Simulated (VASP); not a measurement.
Method: PBE GGA + U (Dudarev), VASP's PBE PAW potentials (set 64) (plane waves; VASP).

Input for VASP

### POSCAR
```
VN
1
    0.0000000000     2.0700000000     2.0700000000
    2.0700000000     0.0000000000     2.0700000000
    2.0700000000     2.0700000000     0.0000000000
V N
1 1
Direct
  0.0000000000   0.0000000000   0.0000000000
  0.5000000000   0.5000000000   0.5000000000
```

### KPOINTS
```
Regular mesh
0
Gamma
  14 14 14
0 0 0
```

### INCAR
```
SYSTEM = VN
PREC = Accurate
ENCUT = 520
EDIFF = 1E-6
NELM = 100
ALGO = Normal
LREAL = .FALSE.
LASPH = .TRUE.
ISMEAR = 1
SIGMA = 0.1
GGA = PE
LMAXMIX = 4
LWAVE = .FALSE.
LCHARG = .FALSE.
ISIF = 2
LDAU = .TRUE.
LDAUTYPE = 2
LDAUL = 2 -1
LDAUU = 6.0 0
LDAUJ = 0 0
LDAUPRINT = 1
LORBIT = 10
```

POTCAR, in this order: V_sv N (PBE.64 set). Program: vasp_std.

What VASP printed:

OUTCAR:
```
 ion  position               nearest neighbor table
   1  0.000  0.000  0.000-   2 2.07   2 2.07   2 2.07   2 2.07   2 2.07   2 2.07
   2  0.500  0.500  0.500-   1 2.07   1 2.07   1 2.07   1 2.07   1 2.07   1 2.07
  LATTYP: Found a face centered cubic cell.
 ALAT       =     4.1400000000
 Subroutine PRICEL returns:
 Original cell was already a primitive cell.
 Subroutine GETGRP returns: Found 48 space group operations
The static configuration has the point symmetry O_h .
The dynamic configuration has the point symmetry O_h .
 Subroutine INISYM returns: Found 48 space group operations
 Subroutine IBZKPT returns following result:
 Found    104 irreducible k-points:

 Following reciprocal coordinates:
            Coordinates               Weight
  0.000000  0.000000  0.000000      1.000000
  0.071429  0.000000  0.000000      8.000000
  0.142857  0.000000  0.000000      8.000000
  0.214286  0.000000  0.000000      8.000000
  0.285714  0.000000  0.000000      8.000000
  0.357143  0.000000  0.000000      8.000000
  0.428571  0.000000  0.000000      8.000000
  0.500000  0.000000  0.000000      4.000000
  0.071429  0.071429  0.000000      6.000000
  0.142857  0.071429  0.000000     24.000000
  0.214286  0.071429  0.000000     24.000000
  0.285714  0.071429  0.000000     24.000000
  0.357143  0.071429  0.000000     24.000000
  0.428571  0.071429  0.000000     24.000000
  0.500000  0.071429  0.000000     24.000000
 -0.428571  0.071429  0.000000     24.000000
 -0.357143  0.071429  0.000000     24.000000
 -0.285714  0.071429  0.000000     24.000000
 -0.214286  0.071429  0.000000     24.000000
 -0.142857  0.071429  0.000000     24.000000
 -0.071429  0.071429  0.000000     12.000000
  0.142857  0.142857  0.000000      6.000000
  0.214286  0.142857  0.000000     24.000000
  0.285714  0.142857  0.000000     24.000000
...
```

### OSZICAR
```
       N       E                     dE             d eps       ncg     rms          rms(c)
DAV:   1     0.153517234537E+03    0.15352E+03   -0.10012E+04  2704   0.157E+03
DAV:   2    -0.111873702308E+02   -0.16470E+03   -0.15989E+03  2902   0.427E+02
DAV:   3    -0.191059520257E+02   -0.79186E+01   -0.77960E+01  3027   0.946E+01
DAV:   4    -0.192285803794E+02   -0.12263E+00   -0.12247E+00  3079   0.115E+01
DAV:   5    -0.192300571992E+02   -0.14768E-02   -0.14767E-02  3116   0.114E+00    0.283E+01
DAV:   6    -0.137311292602E+02    0.54989E+01   -0.37927E+01  3527   0.764E+01    0.841E+00
DAV:   7    -0.130438998472E+02    0.68723E+00   -0.65921E+00  3209   0.328E+01    0.776E+00
DAV:   8    -0.129438510664E+02    0.10005E+00   -0.64846E-01  2929   0.116E+01    0.125E+00
DAV:   9    -0.129350875218E+02    0.87635E-02   -0.32884E-02  2944   0.249E+00    0.585E-01
DAV:  10    -0.129326053154E+02    0.24822E-02   -0.82185E-03  2925   0.135E+00    0.256E-01
DAV:  11    -0.129325077057E+02    0.97610E-04   -0.12377E-03  2924   0.472E-01    0.804E-02
DAV:  12    -0.129325991636E+02   -0.91458E-04   -0.51360E-04  2744   0.292E-01    0.109E-01
DAV:  13    -0.129325564593E+02    0.42704E-04   -0.20719E-04  2754   0.217E-01    0.827E-03
DAV:  14    -0.129325578554E+02   -0.13961E-05   -0.43213E-06  2818   0.284E-02    0.489E-03
DAV:  15    -0.129325580234E+02   -0.16799E-06   -0.47841E-07  1377   0.630E-03
   1 F= -.12932558E+02 E0= -.12932036E+02  d E =-.156552E-02
```

File OUTCAR:
```
------------------------ aborting loop because EDIFF is reached ----------------------------------------
  FORCE on cell =-STRESS in cart. coord.  units (eV):
  Direction    XX          YY          ZZ          XY          YZ          ZX
  --------------------------------------------------------------------------------------
  Total        1.3550992      1.3550992      1.3550992      0.0000000      0.0000000      0.0000000
  in kB      122.3885104    122.3885104    122.3885104      0.0000000      0.0000000      0.0000000
  external PRESSURE =     122.3885104 kB  Pullay stress =       0.0000000 kB
  volume of cell :       17.74
      direct lattice vectors                 reciprocal lattice vectors
     0.000000000  2.070000000  2.070000000    -0.241545894  0.241545894  0.241545894
     2.070000000  0.000000000  2.070000000     0.241545894 -0.241545894  0.241545894
     2.070000000  2.070000000  0.000000000     0.241545894  0.241545894 -0.241545894
  FREE ENERGIE OF THE ION-ELECTRON SYSTEM (eV)
  ---------------------------------------------------
  free  energy   TOTEN  =       -12.9325580234 eV

  energy  without entropy=      -12.9309925076  energy(sigma->0) =      -12.93203618

 total charge

# of ion       s       p       d       tot
------------------------------------------
    1        2.250   6.288   2.975  11.512
    2        1.244   2.547   0.000   3.791
--------------------------------------------------
tot          3.493   8.835   2.975  15.303
```
(Selected blocks of OUTCAR.)

The compound is VN in the rock salt structure, which distorts at low temperature. The cell was not relaxed at this level. The run is one of a series of settings (LDAU = .TRUE., LDAUJ = 0 0, LDAUL = 2 -1, LDAUTYPE = 2, LDAUU = 6.0 0 against the base run), some of them coarse on purpose. The run is not spin-polarised, so no magnetic state was tried. VASP warned that the highest band is occupied, so more bands are needed.
